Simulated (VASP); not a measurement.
Level of theory: PBE GGA, VASP's PBE PAW potentials (set 64) (plane waves; VASP 6.6.1).

The input files of a VASP run:

**INCAR**
```
ALGO = Normal
EDIFF = 1E-6
ENCUT = 300
GGA = PE
ISIF = 2
ISMEAR = 0
LASPH = .TRUE.
LCHARG = .FALSE.
LMAXMIX = 4
LREAL = .FALSE.
LWAVE = .FALSE.
NELM = 100
PREC = Accurate
SIGMA = 0.2
SYSTEM = Sb2Te3
```

### POSCAR
```
Sb2Te3
1
    2.1734800000     1.2548590000    10.6983980000
   -2.1734800000     1.2548590000    10.6983980000
    0.0000000000    -2.5097180000    10.6983980000
Sb Te
2 3
Direct
  0.6042000000   0.6042000000   0.6042000000
  0.3958000000   0.3958000000   0.3958000000
  0.7825430000   0.7825430000   0.7825430000
  0.2174570000   0.2174570000   0.2174570000
  0.0000000000   0.0000000000   0.0000000000
```

File KPOINTS:
```
Automatic mesh
0
Gamma
4 4 4
0 0 0
```

POTCAR, in this order: Sb Te (PBE.64 set). Program: vasp_std.

Unless said otherwise, spin-orbit coupling is left out, though it shifts the bands of the heavy elements here.

Problem. Predict the energy per atom (σ→0), largest force, band gap (on the k-mesh).

Solution. 
The energy per atom (σ→0) is -3.676 eV/atom. The band gap (on the k-mesh) comes out as 0.30 eV and the largest force is 0.00304 Ha/bohr.

File OSZICAR:
```
...
DAV:   8    -0.183822641544E+02    0.18675E-02   -0.30748E-02   618   0.103E+00    0.541E-01
DAV:   9    -0.183819639771E+02    0.30018E-03   -0.54276E-03   608   0.338E-01    0.350E-01
DAV:  10    -0.183822681391E+02   -0.30416E-03   -0.11585E-03   622   0.180E-01    0.102E-01
DAV:  11    -0.183822966273E+02   -0.28488E-04   -0.28775E-04   624   0.100E-01    0.329E-02
DAV:  12    -0.183823034495E+02   -0.68222E-05   -0.50500E-05   582   0.412E-02    0.257E-02
DAV:  13    -0.183823050274E+02   -0.15779E-05   -0.54616E-06   526   0.134E-02    0.796E-03
DAV:  14    -0.183823051439E+02   -0.11652E-06   -0.24402E-06   440   0.745E-03
   1 F= -.18382305E+02 E0= -.18380485E+02  d E =-.363972E-02
```

The structure comes from a computed database's Sb2Te3 entry; how it stands against other phases isn't given here. The cell was not relaxed at this level. The k-mesh is coarse (spacing up to 0.42 per Å, 2π included), so the numbers may not be converged in it.
